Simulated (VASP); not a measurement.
Input:

```
CdZn3S4
1.0
    5.50203     0.00000     0.00000
    0.00000     5.50203     0.00000
    0.00000     0.00000     5.50203
Zn Cd S
3 1 4
Direct
  0.00000   0.50000   0.50000
  0.50000   0.00000   0.50000
  0.50000   0.50000   0.00000
  0.00000   0.00000   0.00000
  0.26274   0.26274   0.26274
  0.26274   0.73726   0.73726
  0.73726   0.73726   0.26274
  0.73726   0.26274   0.73726
```

Calculation: r2SCAN meta-GGA, VASP's PBE PAW potentials (set 64) (plane waves; VASP 6.6.1). Settings: 400 eV cut-off, 5×5×5 Γ-centred mesh, tetrahedra with Blöchl corrections, potentials Zn Cd S.

Problem. Tabulate the total density of states (states/eV per cell) against energy (eV; zero at the valence-band maximum or, without a gap, the Fermi level).

Solution. 
```json
[
 {"E (eV)": "-9.91", "DOS (states/eV)": "0.00"},
 {"E (eV)": "-9.68", "DOS (states/eV)": "0.00"},
 {"E (eV)": "-9.34", "DOS (states/eV)": "0.00"},
 {"E (eV)": "-9.11", "DOS (states/eV)": "0.00"},
 {"E (eV)": "-8.88", "DOS (states/eV)": "0.00"},
 {"E (eV)": "-8.53", "DOS (states/eV)": "0.00"},
 {"E (eV)": "-8.30", "DOS (states/eV)": "0.00"},
 {"E (eV)": "-8.07", "DOS (states/eV)": "0.00"},
 {"E (eV)": "-7.84", "DOS (states/eV)": "0.25"},
 {"E (eV)": "-7.50", "DOS (states/eV)": "6.03"},
 {"E (eV)": "-7.27", "DOS (states/eV)": "0.00"},
 {"E (eV)": "-7.04", "DOS (states/eV)": "0.00"},
 {"E (eV)": "-6.69", "DOS (states/eV)": "0.00"},
 {"E (eV)": "-6.46", "DOS (states/eV)": "0.82"},
 {"E (eV)": "-6.23", "DOS (states/eV)": "56.5"},
 {"E (eV)": "-5.89", "DOS (states/eV)": "47.2"},
 {"E (eV)": "-5.66", "DOS (states/eV)": "4.67"},
 {"E (eV)": "-5.43", "DOS (states/eV)": "0.00"},
 {"E (eV)": "-5.20", "DOS (states/eV)": "0.00"},
 {"E (eV)": "-4.86", "DOS (states/eV)": "2.10"},
 {"E (eV)": "-4.63", "DOS (states/eV)": "8.50"},
 {"E (eV)": "-4.40", "DOS (states/eV)": "6.54"},
 {"E (eV)": "-4.05", "DOS (states/eV)": "2.07"},
 {"E (eV)": "-3.82", "DOS (states/eV)": "3.53"},
 {"E (eV)": "-3.59", "DOS (states/eV)": "2.60"},
 {"E (eV)": "-3.25", "DOS (states/eV)": "1.79"},
 {"E (eV)": "-3.02", "DOS (states/eV)": "2.90"},
 {"E (eV)": "-2.79", "DOS (states/eV)": "5.42"},
 {"E (eV)": "-2.44", "DOS (states/eV)": "8.54"},
 {"E (eV)": "-2.21", "DOS (states/eV)": "5.12"},
 {"E (eV)": "-1.98", "DOS (states/eV)": "7.03"},
 {"E (eV)": "-1.75", "DOS (states/eV)": "7.58"},
 {"E (eV)": "-1.41", "DOS (states/eV)": "8.85"},
 {"E (eV)": "-1.18", "DOS (states/eV)": "5.40"},
 {"E (eV)": "-0.95", "DOS (states/eV)": "4.88"},
 {"E (eV)": "-0.61", "DOS (states/eV)": "9.78"},
 {"E (eV)": "-0.38", "DOS (states/eV)": "2.41"},
 {"E (eV)": "-0.15", "DOS (states/eV)": "1.16"},
 {"E (eV)": "0.20", "DOS (states/eV)": "0.00"},
 {"E (eV)": "0.43", "DOS (states/eV)": "0.00"},
 {"E (eV)": "0.66", "DOS (states/eV)": "0.00"},
 {"E (eV)": "1.00", "DOS (states/eV)": "0.00"},
 {"E (eV)": "1.23", "DOS (states/eV)": "0.00"},
 {"E (eV)": "1.46", "DOS (states/eV)": "0.00"},
 {"E (eV)": "1.69", "DOS (states/eV)": "0.00"},
 {"E (eV)": "2.04", "DOS (states/eV)": "0.00"},
 {"E (eV)": "2.27", "DOS (states/eV)": "0.00"},
 {"E (eV)": "2.50", "DOS (states/eV)": "0.01"},
 {"E (eV)": "2.84", "DOS (states/eV)": "0.05"},
 {"E (eV)": "3.07", "DOS (states/eV)": "0.11"},
 {"E (eV)": "3.30", "DOS (states/eV)": "0.28"},
 {"E (eV)": "3.65", "DOS (states/eV)": "0.59"},
 {"E (eV)": "3.87", "DOS (states/eV)": "1.34"},
 {"E (eV)": "4.10", "DOS (states/eV)": "2.78"},
 {"E (eV)": "4.33", "DOS (states/eV)": "4.82"},
 {"E (eV)": "4.68", "DOS (states/eV)": "5.96"},
 {"E (eV)": "4.91", "DOS (states/eV)": "6.34"},
 {"E (eV)": "5.14", "DOS (states/eV)": "6.60"},
 {"E (eV)": "5.48", "DOS (states/eV)": "2.56"},
 {"E (eV)": "5.71", "DOS (states/eV)": "2.62"}
]
```
The rows are samples at single energies, not averages over the steps between them. They miss most of the narrow Cd d peak near -7.50 eV, so summing the rows there doesn't count the electrons of the filled d shell.

Within 2 eV below the valence-band maximum the largest weight inside VASP's projection spheres is S p.

The structure comes from a computed database's Zn3CdS4 entry (P-43m); how it stands against other phases isn't given here. It was relaxed first.
